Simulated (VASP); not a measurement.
A periodic (110) film of AlAs (zinc blende) under uniaxial in-plane strain along the cubic [001] axis, the other in-plane axis held fixed, normal axis and ions relaxed with LDA. Gaps from LDA in VASP (PAW), over mesh and path in the film cell's folded zone.

```json
[
 {"strain (%)": "-1", "gap (eV)": "1.173"},
 {"strain (%)": "+1", "gap (eV)": "1.291"}
]
```

Take the line through the two rows and predict the gap at +2 %.

The slope is 0.059 eV per cent, which gives 1.232 + (0.059)(+2) = 1.35 eV. The run gave 1.25 eV, -0.10 eV from the line, so the dependence isn't linear over this range; another valley or band may have taken over.

The compound is AlAs in the zinc blende structure.
